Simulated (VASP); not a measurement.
VASP runs on TlBr (space group Cmcm) share one base input (PBEsol GGA, plane waves, VASP's PBE PAW potentials (set 64)) and change the settings named in each case.

INCAR:
```
SIGMA = 0.01
ALGO = Normal
LASPH = .TRUE.
LMAXMIX = 4   # l cut-off of mixed one-centre charges
ISIF = 2   # forces and stress, cell fixed
LCHARG = .FALSE.
PREC = Accurate
LREAL = .FALSE.   # projection in real space or not
GGA = PS   # PBEsol
SYSTEM = TlBr
ENCUT = 300   # plane-wave cut-off (eV)
LWAVE = .FALSE.
ISMEAR = 0
EDIFF = 1E-6   # SCF stop (eV)
NELM = 100
```

### KPOINTS
```
Automatic mesh
0
Gamma
5 5 4
0 0 0
```

### POSCAR
```
TlBr
6.6030040
  0.3346590431  -0.9423392747   0.0000000000
  0.3346590431   0.9423392747   0.0000000000
  0.0000000000   0.0000000000   0.7529542614
Tl Br
2 2
Direct
  0.3889300000   0.6110700000   0.7500000000
  0.6110700000   0.3889300000   0.2500000000
  0.8632600000   0.1367400000   0.2500000000
  0.1367400000   0.8632600000   0.7500000000
```

POTCAR, in this order: Tl_d Br (PBE.64 set). Program: vasp_std.

| change | E(σ→0) (eV/atom) | pressure (GPa) |
|---|---|---|
| base run | -3.0145 | -1.46 |
| GGA removed, POTCAR Tl_d Br (LDA.64 set) | -3.2448 | -2.87 |
| GGA_COMPAT = .FALSE., LNONCOLLINEAR = .TRUE., LSORBIT = .TRUE., MAGMOM = 0.0 0.0 0.0 0.0 0.0 0.0 0.0 0.0 0.0 0.0 0.0 0.0, program vasp_ncl | -3.1252 | -1.61 |
| KPOINTS 1×1×1 Γ-centred mesh | -3.4928 | -5.77 |
 Energies of different potentials or functionals have different zeros.  Unless said otherwise, spin-orbit coupling is left out, though it shifts the bands of the heavy elements here. At 300 eV the pressure can carry a Pulay error.

Left out are runs that ran out of time, are held back, or changed the cell or the kind of run, fixed moments of cells without a moment, rows past the twelfth, gaps on odd meshes, pressures of charged cells and columns that move by less than the noise.

The structure comes from a computed database's TlBr entry (Cmcm); how it stands against other phases isn't given here. The cell was not relaxed at this level.
